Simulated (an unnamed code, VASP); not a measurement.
# Ni: VASP beside the unnamed code, part 2 of 2

Aim: how closely do two programs agree when they are given the same cell, functional and k mesh?

VASP 6.6.1 and the unnamed code.

So far: The structure; the unnamed code: relaxation of cell and atoms, PBEsol.

**3. VASP: relaxation of cell and atoms, PBEsol**

Level of this step: PBEsol, spin-polarised from a ferromagnetic start (one magnetic atom a cell); plane waves and PAW (Ni) (VASP).

The same cell, functional, mesh and smearing now go to VASP, with its own data sets and cutoff.

Lines of VASP's logs that name or quote its potential files are left out.

Input file INCAR:

```
SYSTEM = Ni
PREC = Accurate
ENCUT = 360
EDIFF = 1E-06
NELM = 120
ISMEAR = 1
SIGMA = 0.15
LREAL = .FALSE.
ALGO = Normal
GGA = PS
NBANDS = 12
ISPIN = 2
MAGMOM = 1
LASPH = .TRUE.
LMAXMIX = 4
LORBIT = 11
LWAVE = .FALSE.
LCHARG = .FALSE.
KPAR = 8
IBRION = 2
NSW = 30
ISIF = 3
EDIFFG = -0.02
POTIM = 0.4
```

Input file POSCAR:

```
Ni
1.0
    0.0000000000      1.7285774856      1.7285774856
    1.7285774856      0.0000000000      1.7285774856
    1.7285774856      1.7285774856      0.0000000000
Ni
1
Direct
    0.0000000000      0.0000000000      0.0000000000
```

Input file KPOINTS:

```
Automatic mesh
0
Gamma
16 16 16
0 0 0
```

Potentials, in the order of the species: Ni (PBE family, release 64).

Launch:

```console
mpirun -np 8 vasp_std
```

Numbers of over 12 decimals in the logs are rounded to 6 here.

Output:

```text
[banner, memory and clock lines left out]
running    8 mpi-ranks, on    1 nodes
 distrk:  each k-point on    1 cores,    8 groups
 distr:  one band on    1 cores,    1 groups

 POSCAR found type information on POSCAR Ni
 POSCAR found :  1 types and       1 ions
|                                                                             |
|           W    W    AA    RRRRR   N    N  II  N    N   GGGG   !!!           |
|           W    W   A  A   R    R  NN   N  II  NN   N  G    G  !!!           |
|           W    W  A    A  R    R  N N  N  II  N N  N  G       !!!           |
|           W WW W  AAAAAA  RRRRR   N  N N  II  N  N N  G  GGG   !            |
|           WW  WW  A    A  R   R   N   NN  II  N   NN  G    G                |
|           W    W  A    A  R    R  N    N  II  N    N   GGGG   !!!           |
|                                                                             |
|     For optimal performance we recommend to set                             |
|       NCORE = 2 up to number-of-cores-per-socket                            |
|     NCORE specifies how many cores store one orbital (NPAR=cpu/NCORE).      |
|     This setting can greatly improve the performance of VASP for DFT.       |
|     The default, NCORE=1 might be grossly inefficient on modern             |
|     multi-core architectures or massively parallel machines. Do your        |
|     Unfortunately you need to use the default for GW and RPA                |
|     calculations (for HF NCORE is supported but not extensively tested      |
|     yet).                                                                   |
|                                                                             |

|                                                                             |
|               ----> ADVICE to this user running VASP <----                  |
|                                                                             |
|     You enforced a specific xc type in the INCAR file but a different       |
|     [... a line on the potential file left out ...]
|     I HOPE YOU KNOW WHAT YOU ARE DOING!                                     |
|                                                                             |

 LDA part: xc-table for (Slater+PW92), standard interpolation
 POSCAR, INCAR and KPOINTS ok, starting setup
 FFT: planning ... GRIDC
 FFT: planning ... GRID_SOFT
 FFT: planning ... GRID
 WAVECAR not read
 entering main loop
       N       E                     dE             d eps       ncg     rms          rms(c)
DAV:   1     0.220291201247E+02    0.22029E+02   -0.35650E+03  7464   0.822E+02
DAV:   2    -0.663966192307E+01   -0.28669E+02   -0.26887E+02  7504   0.143E+02
DAV:   3    -0.733355062564E+01   -0.69389E+00   -0.69160E+00  7924   0.250E+01
DAV:   4    -0.733848036283E+01   -0.49297E-02   -0.49291E-02  8092   0.184E+00
DAV:   5    -0.733856852475E+01   -0.88162E-04   -0.88160E-04  8132   0.234E-01    0.111E+01
DAV:   6    -0.648470159802E+01    0.85387E+00   -0.15456E+01  8804   0.528E+01    0.596E+00
DAV:   7    -0.616265529998E+01    0.32205E+00   -0.24637E+00  8772   0.194E+01    0.200E+00
DAV:   8    -0.614470870584E+01    0.17947E-01   -0.20482E-02  9500   0.117E+00    0.100E+00
DAV:   9    -0.614196452894E+01    0.27442E-02   -0.14009E-03 10432   0.260E-01    0.295E-01
DAV:  10    -0.614116134803E+01    0.80318E-03   -0.88979E-04 10168   0.188E-01    0.394E-02
DAV:  11    -0.614116398611E+01   -0.26381E-05   -0.91362E-06  8412   0.264E-02    0.232E-02
DAV:  12    -0.614116484497E+01   -0.85885E-06   -0.21294E-06  5820   0.107E-02
   1 F= -.61411648E+01 E0= -.61413110E+01  d E =-.614116E+01  mag=     0.5823
 curvature:   0.00 expect dE= 0.000E+00 dE for cont linesearch  0.000E+00
 trial: gam= 0.00000 g(F)=  0.235E-64 g(S)=  0.212E-04 ort = 0.000E+00 (trialstep = 0.100E+01)
 search vector abs. value=  0.212E-04
 reached required accuracy - stopping structural energy minimisation
```

From OUTCAR (step 3):

```text
ion  position               nearest neighbor table
   1  0.000  0.000  0.000-

  LATTYP: Found a face centered cubic cell.
 ALAT       =     3.4571549712

 Subroutine GETGRP returns: Found 48 space group operations
 (whereof 48 operations were pure point group operations)

The static configuration has the point symmetry O_h .

 Found    145 irreducible k-points:

   k-points           NKPTS =    145   k-points in BZ     NKDIM =    145   number of bands    NBANDS=     12

   dimension x,y,z NGX =    16 NGY =   16 NGZ =   16
   dimension x,y,z NGXF=    32 NGYF=   32 NGZF=   32

   ENCUT  =  360.0 eV  26.46 Ry    5.14 a.u.   3.78  3.78  3.78*2*pi/ulx,y,z

   NELECT =      10.0000    total number of electrons

 k-points in reciprocal lattice and weights: Automatic mesh
   0.00000000  0.00000000  0.00000000       0.000
   0.06250000  0.00000000  0.00000000       0.002
   0.12500000  0.00000000  0.00000000       0.002
   0.18750000  0.00000000  0.00000000       0.002
   0.25000000  0.00000000  0.00000000       0.002
   0.31250000  0.00000000  0.00000000       0.002
   0.37500000  0.00000000  0.00000000       0.002
   0.43750000  0.00000000  0.00000000       0.002
   0.50000000  0.00000000  0.00000000       0.001
[...]
-0.31250000  0.50000000  0.18750000       0.003
  -0.25000000  0.50000000  0.25000000       0.001

 average (electrostatic) potential at core
       1 -81.2133

 E-fermi :   9.9534

 spin component 1
 k-point     1 :       0.0000    0.0000    0.0000
  band No.  band energies     occupation
    ...
      2       7.4093      1.00000
      3       7.4093      1.00000
      4       7.4093      1.00000
      5       8.6726      1.00000
      6       8.6726      1.00000
      7      34.0774      0.00000
      8      38.3280      0.00000
      9      38.3280      0.00000
     10      38.3280      0.00000
     11      41.4364      0.00000
    ...

 k-point     2 :       0.0625    0.0000    0.0000
  band No.  band energies     occupation
    ...
      2       7.3658      1.00000
      3       7.4463      1.00000
      4       7.4463      1.00000
      5       8.6566      1.00000
      6       8.6566      1.00000
      7      33.6157      0.00000
      8      36.4697      0.00000
      9      37.9822      0.00000
     10      37.9822      0.00000
     11      41.9522      0.00000
    ...

 k-point     3 :       0.1250    0.0000    0.0000
  band No.  band energies     occupation
    ...
      2       7.2516      1.00000
      3       7.5394      1.00000
      4       7.5394      1.00000
      5       8.6261      1.00000
      6       8.6261      1.00000
      7      31.3336      0.00000
      8      35.2447      0.00000
      9      37.3312      0.00000
     10      37.3312      0.00000
     11      42.4963      0.00000
    ...

 k-point     4 :       0.1875    0.0000    0.0000
  band No.  band energies     occupation
    ...
      2       7.1153      1.00000
      3       7.6318      1.00000
      4       7.6318      1.00000
      5       8.6353      1.00000
      6       8.6353      1.00000
      7      28.1078      0.00000
      8      34.7795      0.00000
      9      36.7172      0.00000
     10      36.7172      0.00000
     11      42.5258      0.00000
    ...

 k-point     5 :       0.2500    0.0000    0.0000
  band No.  band energies     occupation
    ...
      2       7.0490      1.00000
      3       7.6516      1.00000
      4       7.6516      1.00000
      5       8.7476      1.00000
      6       8.7477      1.00000
      7      24.8732      0.00000
      8      34.2372      0.00000
      9      36.2250      0.00000
     10      36.2250      0.00000
     11      41.8982      0.00000
    ...

 k-point     6 :       0.3125    0.0000    0.0000
  band No.  band energies     occupation
    ...
      2       7.2262      1.00000
      3       7.5927      1.00000
      4       7.5927      1.00000
      5       8.9531      1.00000
      6       8.9531      1.00000
      7      21.8251      0.00000
      8      33.6138      0.00000
      9      35.8660      0.00000
     10      35.8660      0.00000
     11      40.4914      0.00000
    ...

  Total        0.0135258      0.0135258      0.0135258     -0.0000000     -0.0000000     -0.0000000
  in kB        2.0978551      2.0978551      2.0978551     -0.0000000     -0.0000000     -0.0000000
  external PRESSURE =       2.0978551 kB  Pullay stress =       0.0000000 kB

  energy-cutoff  :      360.00
  volume of cell :       10.33
      direct lattice vectors                 reciprocal lattice vectors
     0.000000000  1.728577486  1.728577486    -0.289255185  0.289255185  0.289255185
     1.728577486  0.000000000  1.728577486     0.289255185 -0.289255185  0.289255185
     1.728577486  1.728577486  0.000000000     0.289255185  0.289255185 -0.289255185

 POSITION                                       TOTAL-FORCE (eV/Angst)
 -----------------------------------------------------------------------------------
      0.00000      0.00000      0.00000         0.000000      0.000000     -0.000000
 -----------------------------------------------------------------------------------
    total drift:                                0.000000     -0.000000     -0.000000

  FREE ENERGIE OF THE ION-ELECTRON SYSTEM (eV)
  ---------------------------------------------------
  free  energy   TOTEN  =        -6.1411648450 eV

  energy  without entropy=       -6.1416032562  energy(sigma->0) =       -6.14131098

 reached required accuracy - stopping structural energy minimisation

 total charge
# of ion       s       p       d       tot
------------------------------------------
    1        0.523   0.551   8.330   9.404

 magnetization (x)
# of ion       s       p       d       tot
------------------------------------------
    1       -0.007  -0.024   0.618   0.588

[... 6 further parts left out ...]
```

CONTCAR:

```
Ni
   1.00000000000000
     0.0000000000000000    1.7285774856000000    1.7285774856000000
     1.7285774856000000    0.0000000000000000    1.7285774856000000
     1.7285774856000000    1.7285774856000000    0.0000000000000000
  Ni
     1
Direct
     0.0000000000000000    0.0000000000000000    0.0000000000000000
```

**4. Side by side**

Known differences besides the PAW data sets themselves: both relaxations stop at a tolerance, which leaves soft axes loose, and VASP keeps its plane-wave basis; the data sets hold 18 valence electrons in the unnamed code (default PAW (the set named soft_2) files) and 10 in VASP; the cutoff is 420 eV in the unnamed code and 360 eV in VASP; the unnamed code makes its cores anew for this functional, VASP keeps those of its PBE data sets; the unnamed code adds a Pulay correction to the stress that steers its cell, VASP none; site moments are counted in spheres of each program's own size. Total energies have different zeros and are not compared.

Compared:

```tsv
quantity	unnamed code	VASP	difference
volume (Å³)	10.37	10.33	+0.34 %
edge a after relaxation, in the typed setting (Å)	2.447	2.445	+0.11 %
total moment (μB)	0.59	0.58	0.00
moment on Ni1 (μB)	0.62	0.59	+0.03
```

The walks stopped with 0.00 GPa left in the unnamed code and 0.21 GPa in VASP; each walk ends within a tolerance, so the volume difference is uncertain by about these residues over the bulk modulus, most in soft cells.

**5. Results**

| Quantity | Value |
| --- | --- |
| difference in volume (relaxation of cell and atoms, PBEsol) | 0.34 % |

**Reading.** The difference in volume is 0.34 % (relaxation of cell and atoms, PBEsol), within the 1.2 % picked in this series as the mark of a large difference, as far as the stopping tolerances let one tell. Differences of this kind measure data sets and numerical settings, not the functional's error against experiment.

[Lines on the potential files, build, host, timing and source positions are cut from VASP's logs without a mark.]

[Logs are printed without paths, hosts, clocks, repeated set-up lines and the standing remarks that a program may print on its own settings, such as how far it seeks lower states.]

[Hosts, paths, dates, database ids (printed as entryN), source tags and the programs' standing remarks are cut or masked in the printed files.]
